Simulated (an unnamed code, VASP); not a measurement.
**Cross-check of Mo29S10 (MoS2 on Mo(110)) between VASP and the unnamed code**

Wanted: the spread between two codes on one cell, functional and k mesh. The cell is taken from a series of runs on this material, whose earlier steps may have relaxed, scaled, displaced or heated it; both programs get it as it stands.

Program: the unnamed code. Level of theory: plane waves, with VASP 6.6.1 beside it; PBE with D3(BJ). Results are calculated unless marked as measured.

### Step 1. The starting structure

The cell holds 39 atoms: 29 Mo and 10 S. Cell: a = 5.508 Å, b = 8.413 Å, c = 27.183 Å, α = 90.0°, β = 90.0°, γ = 70.9°. 1 layer(s) of MoS2 at its own lattice constant on a slab of Mo(110) strained in the plane by up to 2.7 % to a common cell of 44 A^2; gaps of 2.35 A as starting values, lowest layers held; (so at first; earlier steps may have moved the atoms), displaced by a Gaussian of 0.01 A. Lattice constants are starting values near those of PBE. Vacuum lies along c.

### Step 2. VASP: single point, PBE with D3(BJ)

With cell and atoms fixed, the geometry can't cause a difference; cores, projectors, grids and the points listed under the comparison can.

Lines of VASP's logs that name or quote its potential files are left out.

Input file INCAR:

```
SYSTEM = Mo29S10
PREC = Accurate
ENCUT = 400
EDIFF = 1E-06
NELM = 120
ISMEAR = -1
SIGMA = 0.1
LREAL = Auto
ALGO = Normal
GGA = PE
IVDW = 12
NBANDS = 272
LASPH = .TRUE.
LORBIT = 11
LWAVE = .FALSE.
LCHARG = .FALSE.
ISIF = 2
GGA_COMPAT = .FALSE.
KPAR = 4
```

Input file POSCAR:

```
Mo29S10
1.0
    5.5079200000      0.0000000000      0.0000000000
    2.7539600000      7.9500000000      0.0000000000
    0.0000000000      0.0000000000     27.1833700000
Mo S
29 10
Direct
    0.8366700000      0.6659000000      0.2757100000
    0.7475100000      0.5010900000      0.3572600000
    0.8288000000      0.6643500000      0.4380200000
    0.7522400000      0.4975100000      0.5174100000
    0.3329900000      0.6661800000      0.2763200000
    0.2481100000      0.4997800000      0.3577800000
    0.3336100000      0.6678700000      0.4385700000
    0.2484100000      0.5004600000      0.5167000000
    0.6687300000      0.3324700000      0.2758600000
    0.5818000000      0.1663300000      0.3583000000
    0.6658600000      0.3355800000      0.4371900000
    0.5866100000      0.1735200000      0.5132500000
    0.1644900000      0.3336300000      0.2765100000
    0.0848000000      0.1664300000      0.3577800000
    0.1643300000      0.3355900000      0.4374000000
    0.0841600000      0.1616400000      0.5138500000
    0.4998300000      0.0007800000      0.2760100000
    0.4167500000      0.8319000000      0.3579700000
    0.4981200000      0.9989600000      0.4372700000
    0.4142900000      0.8338000000      0.5195600000
    0.9978400000      0.0015800000      0.2760900000
    0.9158200000      0.8339500000      0.3580800000
    0.0019400000      0.9999500000      0.4369100000
    0.9060900000      0.8344600000      0.5124100000
    0.7017000000      0.4228700000      0.7828600000
    0.2977700000      0.2264800000      0.7849800000
    0.9025700000      0.0242500000      0.7857800000
    0.4992700000      0.8248200000      0.7807100000
    0.1029700000      0.6246500000      0.7825700000
    0.4354400000      0.6258400000      0.8381600000
    0.4436900000      0.6159900000      0.7170900000
    0.0305200000      0.4282800000      0.8403100000
    0.0396900000      0.4231000000      0.7224100000
    0.6327400000      0.2278900000      0.8418300000
    0.6324700000      0.2178300000      0.7279700000
    0.2427100000      0.0206700000      0.8406800000
    0.2189400000      0.0350800000      0.7237500000
    0.8297400000      0.8193500000      0.8399600000
    0.8418800000      0.8292100000      0.7270400000
```

Input file KPOINTS:

```
Automatic mesh
0
Gamma
4 3 1
0 0 0
```

The projector-augmented-wave data sets are Mo_sv and S (PBE family, release 64).

Run with:

```console
$ mpirun -np 4 vasp_std
```

Numbers of over 12 decimals in the logs are rounded to 6 here.

The program printed:

```text
[banner, memory and clock lines left out]
running    4 mpi-ranks, on    1 nodes
[...]
LDA part: xc-table for (Slater+PW92), standard interpolation
|                                                                             |
|           W    W    AA    RRRRR   N    N  II  N    N   GGGG   !!!           |
|           W    W   A  A   R    R  NN   N  II  NN   N  G    G  !!!           |
|           W    W  A    A  R    R  N N  N  II  N N  N  G       !!!           |
|           W WW W  AAAAAA  RRRRR   N  N N  II  N  N N  G  GGG   !            |
|           WW  WW  A    A  R   R   N   NN  II  N   NN  G    G                |
|           W    W  A    A  R    R  N    N  II  N    N   GGGG   !!!           |
|                                                                             |
|     Your reciprocal lattice and k-lattice belong to different lattice       |
|     classes:                                                                |
|                                                                             |
|        The reciprocal lattice is base centered orthorhombic,                |
|        whereas your k-lattice is simple monoclinic.                         |
|                                                                             |
|     Results are often still useful ...                                      |
|                                                                             |

 POSCAR, INCAR and KPOINTS ok, starting setup
[...]
entering main loop
       N       E                     dE             d eps       ncg     rms          rms(c)
DAV:   1     0.444892782644E+04    0.44489E+04   -0.25907E+05  4720   0.132E+03
DAV:   2    -0.121686558548E+03   -0.45706E+04   -0.44551E+04  4328   0.427E+02
DAV:   3    -0.371248685591E+03   -0.24956E+03   -0.24018E+03  5304   0.792E+01
DAV:   4    -0.382423269804E+03   -0.11175E+02   -0.10833E+02  4832   0.131E+01
[...]
DAV:  56    -0.355479838664E+03    0.57576E-05   -0.37768E-06  3424   0.312E-03    0.296E-03
DAV:  57    -0.355479848251E+03   -0.95870E-05   -0.25528E-06  3248   0.265E-03    0.322E-03
DAV:  58    -0.355479847994E+03    0.25774E-06   -0.12294E-06  2912   0.188E-03
   1 F= -.37286282E+03 E0= -.37249336E+03  d E =-.738934E+00
```

Hardware: 4 MPI ranks of AMD EPYC 9R45 (Zen 5), shared host.

Parts of OUTCAR (step 2):

```text
 Edisp (eV)  -17.38297

  Total     -50.65544   -63.03010   -26.62204    -3.81483    -0.19544     0.50986
  in kB     -68.18340   -84.83997   -35.83389    -5.13485    -0.26307     0.68629
  external pressure =      -62.95 kB  Pullay stress =        0.00 kB

 POSITION                                       TOTAL-FORCE (eV/Angst)
 -----------------------------------------------------------------------------------
      6.44217      5.29391      7.49473        -0.096169      0.049907      0.968641
      5.49721      3.98367      9.71153         0.052227     -0.098464     -0.823611
      6.39456      5.28158     11.90686         0.080888      0.206113      0.317754
      5.51340      3.95520     14.06495        -0.044441      0.241064     -0.659795
      3.66872      5.29613      7.51131        -0.004230      0.029678      0.826792
      2.74294      3.97325      9.72567         0.043906      0.120798     -0.873962
      3.67678      5.30957     11.92181        -0.019019     -0.154953      0.371407
      2.74647      3.97866     14.04565        -0.040637     -0.023968     -0.455796
      4.59892      2.64314      7.49880        -0.018049      0.065676      0.944372
      3.66257      1.32232      9.73980         0.094570     -0.009750     -1.169002
      4.59168      2.66786     11.88430        -0.072314     -0.076028      0.391817
      3.70887      1.37948     13.95186        -0.320784     -0.320161      0.253956
      1.82480      2.65236      7.51647         0.036703     -0.012741      0.767386
      0.92541      1.32312      9.72567        -0.162338      0.074515     -0.992032
[...]
-----------------------------------------------------------------------------------
    total drift:                               -0.000247     -0.000502      0.000707

  FREE ENERGIE OF THE ION-ELECTRON SYSTEM (eV)
  ---------------------------------------------------
  free  energy   TOTEN  =      -372.8628224409 eV

  energy  without entropy=     -372.1238886863  energy(sigma->0) =     -372.49335556

[... 2 further parts left out ...]
[key lines of the parts left out:]
E-fermi :   3.7513
```

This run has no spin polarisation, so a moment on Mo, if there is one, isn't seen.

### Step 3. The unnamed code: single point, PBE with D3(BJ)

The unnamed code runs on its default PAW (the set named soft_2) files.

The same cell, functional, mesh and smearing now go to the unnamed code, which takes its cutoff from its data sets.

Input file input.yaml:

```yaml
crystal:
  lattice:
    - [5.50792, 0.0, 0.0]
    - [2.75396, 7.95, 0.0]
    - [0.0, 0.0, 27.18337]
  atoms:
    - { symbol: Mo, position: [0.83667, 0.6659, 0.27571] }
    - { symbol: Mo, position: [0.74751, 0.50109, 0.35726] }
    - { symbol: Mo, position: [0.8288, 0.66435, 0.43802] }
    - { symbol: Mo, position: [0.75224, 0.49751, 0.51741] }
    - { symbol: Mo, position: [0.33299, 0.66618, 0.27632] }
    - { symbol: Mo, position: [0.24811, 0.49978, 0.35778] }
    - { symbol: Mo, position: [0.33361, 0.66787, 0.43857] }
    - { symbol: Mo, position: [0.24841, 0.50046, 0.5167] }
    - { symbol: Mo, position: [0.66873, 0.33247, 0.27586] }
    - { symbol: Mo, position: [0.5818, 0.16633, 0.3583] }
    - { symbol: Mo, position: [0.66586, 0.33558, 0.43719] }
    - { symbol: Mo, position: [0.58661, 0.17352, 0.51325] }
    - { symbol: Mo, position: [0.16449, 0.33363, 0.27651] }
    - { symbol: Mo, position: [0.0848, 0.16643, 0.35778] }
    - { symbol: Mo, position: [0.16433, 0.33559, 0.4374] }
    - { symbol: Mo, position: [0.08416, 0.16164, 0.51385] }
    - { symbol: Mo, position: [0.49983, 0.00078, 0.27601] }
    - { symbol: Mo, position: [0.41675, 0.8319, 0.35797] }
    - { symbol: Mo, position: [0.49812, 0.99896, 0.43727] }
    - { symbol: Mo, position: [0.41429, 0.8338, 0.51956] }
    - { symbol: Mo, position: [0.99784, 0.00158, 0.27609] }
    - { symbol: Mo, position: [0.91582, 0.83395, 0.35808] }
    - { symbol: Mo, position: [0.00194, 0.99995, 0.43691] }
    - { symbol: Mo, position: [0.90609, 0.83446, 0.51241] }
    - { symbol: Mo, position: [0.7017, 0.42287, 0.78286] }
    - { symbol: S, position: [0.43544, 0.62584, 0.83816] }
    - { symbol: S, position: [0.44369, 0.61599, 0.71709] }
    - { symbol: Mo, position: [0.29777, 0.22648, 0.78498] }
    - { symbol: S, position: [0.03052, 0.42828, 0.84031] }
    - { symbol: S, position: [0.03969, 0.4231, 0.72241] }
    - { symbol: Mo, position: [0.90257, 0.02425, 0.78578] }
    - { symbol: S, position: [0.63274, 0.22789, 0.84183] }
    - { symbol: S, position: [0.63247, 0.21783, 0.72797] }
    - { symbol: Mo, position: [0.49927, 0.82482, 0.78071] }
    - { symbol: S, position: [0.24271, 0.02067, 0.84068] }
    - { symbol: S, position: [0.21894, 0.03508, 0.72375] }
    - { symbol: Mo, position: [0.10297, 0.62465, 0.78257] }
    - { symbol: S, position: [0.82974, 0.81935, 0.83996] }
    - { symbol: S, position: [0.84188, 0.82921, 0.72704] }
kpoints:
  mp_grid: { grid: [4, 3, 1] }
hamiltonian:
  xc: pbe
  dispersion: d3bj
scf:
  occupations: { method: fermi_dirac, width: 0.1 }
output:
  forces: true
  eigenvalues: true
```

Run with:

```console
$ dft run input.yaml --threads 6 --pin off --max-ram 76800MiB --backend cuda --events-out ev --progress --plain --runs-dir out
```

The program printed:

```text
Engine: dft, x86_64-unknown-linux-gnu
Pseudopotentials: kind: paw
Pseudopotential: Mo, paw, valence charge 14, recommended cutoff 420 eV (normal), Mo.paw
Pseudopotential: S, paw, valence charge 6, recommended cutoff 420 eV (normal), S.paw
Functional definition: PBE
  parameter kappa = 0.804
  parameter beta = 0.066725
  exchange = pbe_x(kappa = kappa, mu = beta*pi^2/3)
  correlation = pbe_c(beta = beta)
concurrent solve slots: 4 of 6 are kept, ahead of what memory takes: no pass of the eigensolver takes more rounds on 4
device memory: the entry about to start is reckoned to put 15.7 GiB on a device that reports 78.6 GiB free
GPU FFT provider: cuFFT
GPU libraries: cuBLAS 13.8.2, cuFFT 12.4.0, cuSOLVER 12.3.4
Crystal: 39 atoms, lattice volume = 1190.304 Å³
Basis set: ecut = 420 eV, 23257 PW (Γ), exchange–correlation on 80×120×384 points (8 copies of the dense FFT grid, shifted against one another)
Bands: 280, of which v1, the nominal top of the filled ones, is band 233 counted from 1 (232 counted from 0)
Symmetry: 1 space group operations
Space group: P1 (ITA 1), of the structure as read, at distance tolerance 1.1e-4 Å
k-points: 7 of 12 (time reversal used)
Non-local potential: Mo, projectors of the file, l = 0: 3, l = 1: 2, l = 2: 2, l = 3: 1
Non-local potential: S, projectors of the file, l = 0: 2, l = 1: 2, l = 2: 2
PAW form: soft (Blöchl's): semilocal exchange-correlation on the pseudo side does not see the compensation charge
PAW one-centre angular grid: Mo, 590 points (default); XC on 64 Gauss nodes
PAW one-centre angular grid: S, 110 points (default); XC on 64 Gauss nodes
Initial density: superposition of atomic densities (neutral atoms: chi_scale 0, normalization atom), corrected by the library's trained network
Initial wavefunctions: pseudopotential atomic-orbital guess
GPU buffer pool allocated for 460800 grid points (all kernels)
GPU transforms: local potential and band sums: pruned to the plane-wave sphere, on 40×60×192
Functional: x = pbe(κ = 0.804, μ = 0.219515), c = pbe(β = 0.066725)
SCF iter   1: F=—  HF=-152759.645920 eV  |F-HF|=—  |Δ(HF+E_count)|=         —  Δρ=5.06e-3  dr2=1.70e0  ethr=1.77e-3  ⟨swp⟩=8.1  Hψ=8306  notcnv=0
preconditioner: auto → LDOS  [metal: Δε(μ)=0.059 eV  Ē_g=5.101 eV  σ=0.100 eV  W_gap=0.15  n_scr=246 (ndim 8)  ℏωp=16.5 eV  f_vac=0.396  D(μ)=22.32/eV (n_scr^D=142)  β→1.0]
SCF iter   2: F=—  HF=-152759.676434 eV  |F-HF|=—  |Δ(HF+E_count)|=   3.05e-2  Δρ=3.06e-3  dr2=5.48e-1  ethr=3.65e-4  ⟨swp⟩=2.0  Hψ=3178  notcnv=0
SCF iter   3: F=—  HF=-152759.717021 eV  |F-HF|=—  |Δ(HF+E_count)|=   4.06e-2  Δρ=3.68e-3  dr2=9.36e-1  ethr=1.18e-4  ⟨swp⟩=3.7  Hψ=3999  notcnv=0
SCF iter   4: F=—  HF=-152759.625542 eV  |F-HF|=—  |Δ(HF+E_count)|=   9.15e-2  Δρ=6.01e-4  dr2=7.42e-3  ethr=1.18e-4  ⟨swp⟩=2.4  Hψ=3139  notcnv=0
SCF iter   5: F=—  HF=-152759.628278 eV  |F-HF|=—  |Δ(HF+E_count)|=   2.74e-3  Δρ=8.41e-4  dr2=2.92e-2  ethr=1.59e-6  ⟨swp⟩=3.0  Hψ=4460  notcnv=0
SCF iter   6: F=—  HF=-152759.627004 eV  |F-HF|=—  |Δ(HF+E_count)|=   1.27e-3  Δρ=2.82e-4  dr2=3.74e-3  ethr=1.59e-6  ⟨swp⟩=2.0  Hψ=3490  notcnv=0
SCF iter   7: F=—  HF=-152759.626126 eV  |F-HF|=—  |Δ(HF+E_count)|=   8.77e-4  Δρ=1.33e-4  dr2=5.66e-4  ethr=8.03e-7  ⟨swp⟩=2.0  Hψ=2687  notcnv=0
SCF iter   8: F=—  HF=-152759.625213 eV  |F-HF|=—  |Δ(HF+E_count)|=   9.13e-4  Δρ=6.18e-5  dr2=9.79e-5  ethr=1.21e-7  ⟨swp⟩=3.0  Hψ=2974  notcnv=0
SCF iter   9: F=—  HF=-152759.626304 eV  |F-HF|=—  |Δ(HF+E_count)|=   1.09e-3  Δρ=4.91e-5  dr2=9.07e-5  ethr=2.10e-8  ⟨swp⟩=2.6  Hψ=3097  notcnv=0
SCF iter  10: F=—  HF=-152759.626303 eV  |F-HF|=—  |Δ(HF+E_count)|=   1.62e-6  Δρ=2.85e-5  dr2=1.94e-5  ethr=1.95e-8  ⟨swp⟩=2.0  Hψ=2693  notcnv=0
SCF iter  11: F=—  HF=-152759.626308 eV  |F-HF|=—  |Δ(HF+E_count)|=   4.88e-6  Δρ=1.57e-5  dr2=5.41e-6  ethr=4.15e-9  ⟨swp⟩=2.0  Hψ=2751  notcnv=0
SCF iter  12: F=—  HF=-152759.626310 eV  |F-HF|=—  |Δ(HF+E_count)|=   2.35e-6  Δρ=1.45e-5  dr2=7.29e-6  ethr=1.16e-9  ⟨swp⟩=2.1  Hψ=2805  notcnv=0
SCF iter  13: F=—  HF=-152759.626310 eV  |F-HF|=—  |Δ(HF+E_count)|=   2.70e-7  Δρ=7.07e-6  dr2=7.77e-7  ethr=1.16e-9  ⟨swp⟩=2.1  Hψ=2609  notcnv=0
SCF iter  14: F=—  HF=-152759.626310 eV  |F-HF|=—  |Δ(HF+E_count)|=   2.43e-7  Δρ=4.45e-6  dr2=5.41e-7  ethr=1.67e-10  ⟨swp⟩=2.6  Hψ=2874  notcnv=0
SCF iter  15: F=—  HF=-152759.626310 eV  |F-HF|=—  |Δ(HF+E_count)|=   6.02e-8  Δρ=2.74e-6  dr2=2.60e-7  ethr=1.16e-10  ⟨swp⟩=2.0  Hψ=2521  notcnv=0
SCF iter  16: F=—  HF=-152759.626310 eV  |F-HF|=—  |Δ(HF+E_count)|=   1.96e-8  Δρ=2.02e-6  dr2=1.76e-7  ethr=5.57e-11  ⟨swp⟩=2.0  Hψ=2771  notcnv=0
SCF iter  17: F=-152759.626310 eV  HF=-152759.626310 eV  |F-HF|=5.47e-9  |Δ(HF+E_count)|=   1.83e-9  Δρ=1.08e-6  dr2=2.49e-8  ethr=2.15e-11  ⟨swp⟩=6.4  Hψ=7586  notcnv=0
SCF 1 converged in 17 iterations: F = -152759.626310 eV  dr2 = 2.49e-8
[...]
k-point 1: bands = [... 229 lower, 7.3915, 7.4324, 7.4857, 7.5092, 7.5376, 7.6574, 7.7654, 7.7816, ... 43 higher]
  k-point 2: bands = [... 229 lower, 6.7377, 6.9307, 7.0727, 7.1266, 7.2264, 7.3207, 7.3741, 7.4278, ... 43 higher]
  k-point 6: bands = [... 229 lower, 6.5770, 6.6048, 6.6181, 6.6896, 6.7534, 6.8984, 7.0652, 7.1097, ... 43 higher]
```

The job ended after 3.6 s (1 × NVIDIA H100 80GB HBM3 with 6 threads of AMD EPYC 7R13 (Zen 3), shared host; peak memory 1.3 GiB).

The column dr2 measures how far the density is from self-consistency, as an energy; F and HF (Harris–Foulkes) agree once it is small.

### Step 4. Comparison

Known differences besides the potentials themselves: the cutoff is 420 eV in the unnamed code and 400 eV in VASP (PREC = Accurate, projectors in real space). Total energies have different zeros and are not compared.

Forces on 10 of the 39 atoms, those with the largest forces and the largest differences (eV/Å; atoms numbered as in POSCAR):

```
atom         unnamed x, y, z            VASP x, y, z
Mo10   0.093, -0.011, -1.160   0.095, -0.010, -1.169
Mo12   -0.316, -0.317, 0.222   -0.321, -0.320, 0.254
Mo16     0.137, 0.278, 0.037     0.141, 0.281, 0.067
Mo24    0.229, -0.098, 0.483    0.233, -0.098, 0.514
Mo25    0.180, 0.384, -1.292    0.179, 0.382, -1.289
Mo26  -0.089, -0.139, -1.179  -0.087, -0.140, -1.178
Mo29   0.221, -0.415, -1.298   0.221, -0.413, -1.295
 S31    -0.127, 0.410, 2.275    -0.128, 0.410, 2.277
 S33    -0.187, 0.035, 1.374    -0.187, 0.035, 1.379
 S37    0.340, -0.470, 1.025    0.340, -0.469, 1.031
```

The forces differ by 8.7 meV/Å r.m.s., which is 1.7 % of the r.m.s. force of 0.505 eV/Å (both taken over all components). Where the cell holds vacuum, a pressure given here is an average over it and none of the material.

### Step 5. Results

* r.m.s. force difference (single point, PBE with D3(BJ)): 1.7 % of the r.m.s. force

What this shows: The r.m.s. force difference is 1.7 % of the r.m.s. force (single point, PBE with D3(BJ)), within the 3 % picked in this series as the mark of a large difference. Such differences can come from data sets, numerical settings and the points named under the comparisons, not from the functional's error against experiment.

[Lines on the potential files, build, host, timing and source positions are cut from VASP's logs without a mark.]

[Logs are printed without paths, hosts, clocks, repeated set-up lines and the standing remarks that a program may print on its own settings, such as how far it seeks lower states.]

[Hosts, paths, dates, database ids (printed as entryN), source tags and the programs' standing remarks are cut or masked in the printed files.]

[VASP runs that did not converge can be left out without a line of their own.]
